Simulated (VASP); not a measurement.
VASP runs on PtAl2 (fluorite) share one base input (PBE GGA, plane waves, VASP's PBE PAW potentials (set 64)) and change the settings named in each case.

**INCAR**
```
LWAVE  =  .False.
ALGO  =  Normal
SIGMA  =  0.1
LCHARG  =  .False.
LASPH  =  .True.   ! aspherical one-centre terms
SYSTEM  =  PtAl2
LMAXMIX  =  6
PREC  =  Accurate
ISIF  =  2   ! forces and stress, cell fixed
GGA  =  PE   ! PBE
ISMEAR  =  1   ! Methfessel-Paxton
NELM  =  100   ! most electronic steps
EDIFF  =  1E-6   ! SCF stop (eV)
LREAL  =  .False.   ! projection in real space or not
ENCUT  =  400   ! plane-wave cut-off (eV)
```

### KPOINTS
```
K-points
0
Gamma
  8 8 8
0 0 0
```

**POSCAR**
```
PtAl2
1
    0.0000000000     3.0347510000     2.9283470000
    3.0015010000     0.0000000000     2.9283470000
    3.0015010000     3.0347510000     0.0000000000
Al Pt
2 1
Direct
  0.2500000000   0.2500000000   0.2500000000
  0.7500000000   0.7500000000   0.7500000000
 -0.0150700000   0.0150700000   0.0150700000
```

POTCAR, in this order: Al Pt (PBE.64 set). Program: vasp_std.

```csv
change,E(σ→0) (eV/atom),largest force (eV/Å),−TS (eV)
base run,-5.3991,0.682,-0.0001
"ISMEAR = 0, NELECT = 15.5, SIGMA = 0.05",-6.6325,0.655,-0.0012
"ISMEAR = 0, NELECT = 15.9, SIGMA = 0.05",-5.6479,0.676,-0.0022
"ISMEAR = 0, NELECT = 15.98, SIGMA = 0.05",-5.4489,0.681,-0.0023
"ISMEAR = 0, NELECT = 16.02, SIGMA = 0.05",-5.3491,0.684,-0.0021
"ISMEAR = 0, NELECT = 16.1, SIGMA = 0.05",-5.1484,0.691,-0.0010
"ISMEAR = 0, NELECT = 16.5, SIGMA = 0.05",-4.1191,0.718,-0.0017
```
 NELECT sets the electron count; the neutral cell has 16. Charged cells carry a uniform compensating background. Their total energies depend on the arbitrary zero of the average potential, so the fall in energy as electrons are removed doesn't mean that the crystal becomes more stable. Unless said otherwise, spin-orbit coupling is left out, though it shifts the bands of the heavy elements here.

Left out are runs that ran out of time, are held back, or changed the cell or the kind of run, fixed moments of cells without a moment, rows past the twelfth, gaps on odd meshes, pressures of charged cells and columns that move by less than the noise.

The compound is PtAl2 in the fluorite structure. The cell was not relaxed at this level, it is distorted from the ideal structure.
